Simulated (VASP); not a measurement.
Method: RPBE GGA, VASP's PBE PAW potentials (set 64) (plane waves; VASP).

VASP input:

**INCAR**
```
ALGO  =  Normal
EDIFF  =  1E-7
EDIFFG  =  -0.01
ENCUT  =  520
GGA  =  RP
IBRION  =  2
ISIF  =  4
ISMEAR  =  0
LASPH  =  .TRUE.
LCHARG  =  .FALSE.
LREAL  =  .FALSE.
LWAVE  =  .FALSE.
NELM  =  100
NSW  =  30
PREC  =  Accurate
SIGMA  =  0.05
SYSTEM  =  C
```

File POSCAR:
```
C
1
    1.2636634067    -2.1887287112     0.0000000000
    1.2636634067     2.1887287112     0.0000000000
    0.0000000000     0.0000000000     9.1144236720
C
4
Direct
  0.0000000000   0.0000000000   0.2500000000
  0.0000000000   0.0000000000   0.7500000000
  0.3333330000   0.6666670000   0.2500000000
  0.6666670000   0.3333330000   0.7500000000
```

**KPOINTS**
```
Automatic
0
G
 10 10 3
0 0 0
```

POTCAR, in this order: C (PBE.64 set). Program: vasp_std.

Output

### OSZICAR
```
       N       E                     dE             d eps       ncg     rms          rms(c)
DAV:   1     0.681755210730E+02    0.68176E+02   -0.78106E+03   680   0.118E+03
DAV:   2    -0.312858128034E+02   -0.99461E+02   -0.89001E+02   996   0.228E+02
DAV:   3    -0.369534028269E+02   -0.56676E+01   -0.56152E+01   828   0.570E+01
DAV:   4    -0.370501676599E+02   -0.96765E-01   -0.96616E-01   872   0.863E+00
DAV:   5    -0.370525872034E+02   -0.24195E-02   -0.24186E-02   816   0.139E+00    0.830E+00
DAV:   6    -0.356891827515E+02    0.13634E+01   -0.12435E+00   772   0.761E+00    0.495E+00
DAV:   7    -0.351840121005E+02    0.50517E+00   -0.17328E+00   768   0.893E+00    0.117E+00
DAV:   8    -0.351962502481E+02   -0.12238E-01   -0.42739E-02   776   0.163E+00    0.890E-02
DAV:   9    -0.351964965214E+02   -0.24627E-03   -0.10364E-03   840   0.291E-01    0.688E-02
DAV:  10    -0.351961823778E+02    0.31414E-03   -0.14241E-03   764   0.371E-01    0.254E-02
DAV:  11    -0.351961809776E+02    0.14002E-05   -0.30906E-05   832   0.417E-02    0.556E-03
DAV:  12    -0.351961822781E+02   -0.13005E-05   -0.32952E-06   808   0.208E-02    0.464E-03
DAV:  13    -0.351961815008E+02    0.77729E-06   -0.35081E-07   840   0.495E-03    0.537E-04
DAV:  14    -0.351961814063E+02    0.94551E-07   -0.70179E-09   592   0.786E-04
   1 F= -.35196181E+02 E0= -.35196181E+02  d E =-.351962E+02
       N       E                     dE             d eps       ncg     rms          rms(c)
DAV:   1    -0.356307714126E+02   -0.43459E+00   -0.13789E+01   672   0.310E+01    0.216E+00
DAV:   2    -0.354225554966E+02    0.20822E+00   -0.25608E-01   680   0.409E+00    0.129E+00
DAV:   3    -0.353008321831E+02    0.12172E+00   -0.37093E-01   756   0.411E+00    0.416E-01
DAV:   4    -0.353006652335E+02    0.16695E-03   -0.83584E-03   756   0.732E-01    0.278E-01
DAV:   5    -0.352982574784E+02    0.24078E-02   -0.35146E-03   712   0.622E-01    0.700E-02
DAV:   6    -0.352982669427E+02   -0.94643E-05   -0.11842E-04   848   0.869E-02    0.307E-02
DAV:   7    -0.352981106638E+02    0.15628E-03   -0.26457E-04   748   0.116E-01    0.196E-02
DAV:   8    -0.352981046752E+02    0.59886E-05   -0.17936E-05   800   0.327E-02    0.282E-03
DAV:   9    -0.352981048712E+02   -0.19605E-06   -0.43395E-07   824   0.616E-03    0.117E-03
DAV:  10    -0.352981048685E+02    0.27749E-08   -0.18289E-08   568   0.124E-03
   2 F= -.35298105E+02 E0= -.35298105E+02  d E =-.101923E+00
       N       E                     dE             d eps       ncg     rms          rms(c)
DAV:   1    -0.352984816403E+02   -0.37677E-03   -0.12004E-02   688   0.926E-01    0.647E-02
DAV:   2    -0.352983003401E+02    0.18130E-03   -0.20042E-04   716   0.115E-01    0.381E-02
DAV:   3    -0.352982006011E+02    0.99739E-04   -0.29203E-04   788   0.116E-01    0.114E-02
DAV:   4    -0.352981952306E+02    0.53705E-05   -0.94545E-06   728   0.250E-02    0.397E-03
DAV:   5    -0.352981925931E+02    0.26375E-05   -0.25617E-06   776   0.115E-02    0.976E-04
DAV:   6    -0.352981924637E+02    0.12942E-06   -0.14310E-07   752   0.278E-03    0.797E-04
DAV:   7    -0.352981924205E+02    0.43171E-07   -0.57288E-08   560   0.192E-03
   3 F= -.35298192E+02 E0= -.35298192E+02  d E =-.102011E+00
```

**OUTCAR**
```
------------------------ aborting loop because EDIFF is reached ----------------------------------------
  FORCE on cell =-STRESS in cart. coord.  units (eV):
  Direction    XX          YY          ZZ          XY          YZ          ZX
  --------------------------------------------------------------------------------------
  Total       -0.0084738     -0.0084738     -0.0022889      0.0000000      0.0000000     -0.0000000
  in kB       -0.2692827     -0.2692826     -0.0727354      0.0000000      0.0000000     -0.0000000
  external PRESSURE =      -0.2037669 kB  Pullay stress =       0.0000000 kB
  volume of cell :       50.42
      direct lattice vectors                 reciprocal lattice vectors
     1.239040440 -2.146080552  0.000000000     0.403538080 -0.232982867  0.000000000
     1.239040440  2.146080552  0.000000000     0.403538080  0.232982867  0.000000000
     0.000000000  0.000000000  9.480277643    -0.000000000 -0.000000000  0.105482143
 POSITION                                       TOTAL-FORCE (eV/Angst)
 -----------------------------------------------------------------------------------
      0.00000     -0.00000      2.37007        -0.000000     -0.000000     -0.000000
      0.00000      0.00000      7.11021        -0.000000      0.000000     -0.000000
      1.23904      0.71536      2.37007        -0.000000      0.000000      0.000000
      1.23904     -0.71536      7.11021         0.000000     -0.000000     -0.000000
 -----------------------------------------------------------------------------------
    total drift:                                0.000000     -0.000000      0.000000
  FREE ENERGIE OF THE ION-ELECTRON SYSTEM (eV)
  ---------------------------------------------------
  free  energy   TOTEN  =       -35.2981924205 eV

  energy  without entropy=      -35.2981924205  energy(sigma->0) =      -35.29819242

 reached required accuracy - stopping structural energy minimisation
```
(Selected blocks of OUTCAR.)

File CONTCAR:
```
C
   1.00000000000000
     1.2390404399052701   -2.1460805522013207    0.0000000000000000
     1.2390404399052701    2.1460805522013207    0.0000000000000000
     0.0000000000000000    0.0000000000000000    9.4802776429225730
  C
     4
Direct
     0.0000000000000000    0.0000000000000000    0.2500000000000000
     0.0000000000000000    0.0000000000000000    0.7500000000000000
     0.3333330000000032    0.6666669999999968    0.2500000000000000
     0.6666669999999968    0.3333330000000032    0.7500000000000000
```

### OUTCAR
```
 val. band max:        1.1657881697   @ k =   0.3000   0.3000   0.0000

 cond. band min:       3.1027297191   @ k =   0.3000   0.3000   0.0000


 Fermi energy:         1.4198139494

 k-point     1 :       0.0000    0.0000    0.0000
  band No.  band energies     occupation
      1     -17.3615      2.00000
      2     -17.3502      2.00000
      3      -5.4923      2.00000
      4      -5.2672      2.00000
      5      -0.9095      2.00000
      6      -0.9094      2.00000
      7      -0.9092      2.00000
      8      -0.9092      2.00000
      9       5.1140      0.00000
     10       7.5573      0.00000
     11      10.3531      0.00000
     12      10.3538      0.00000

 k-point     2 :       0.1000    0.0000    0.0000
  band No.  band energies     occupation
      1     -17.1266      2.00000
      2     -17.1157      2.00000
      3      -5.2128      2.00000
      4      -4.9909      2.00000
      5      -1.8327      2.00000
      6      -1.8321      2.00000
      7      -1.3773      2.00000
      8      -1.3768      2.00000
      9       5.4244      0.00000
     10       7.8540      0.00000
     11      10.3511      0.00000
     12      10.4268      0.00000

 k-point     3 :       0.2000    0.0000    0.0000
  band No.  band energies     occupation
      1     -16.4260      2.00000
      2     -16.4156      2.00000
      3      -4.3851      2.00000
      4      -4.1737      2.00000
      5      -4.0175      2.00000
      6      -4.0156      2.00000
      7      -2.3812      2.00000
      8      -2.3804      2.00000
      9       6.3555      0.00000
     10       8.7208      0.00000
     11      10.1748      0.00000
     12      10.2409      0.00000

 k-point     4 :       0.3000    0.0000    0.0000
  band No.  band energies     occupation
      1     -15.2730      2.00000
      2     -15.2635      2.00000
      3      -6.6278      2.00000
      4      -6.6246      2.00000
      5      -3.3585      2.00000
      6      -3.3576      2.00000
...
```

Without a dispersion term in the relaxation, distances and binding between the weakly bound layers, chains or molecules are unreliable, and so is what depends on them.

The compound is C in the graphite structure. This cell is one point of a volume scan, at 1.06 of the reference volume. Symmetry was kept, so distortions that lower it aren't found. The gap between the printed band edges is an artefact of the k-mesh: graphite is a semimetal whose bands meet at and near K (1/3, 1/3, 0), which the 10×10×3 mesh misses.
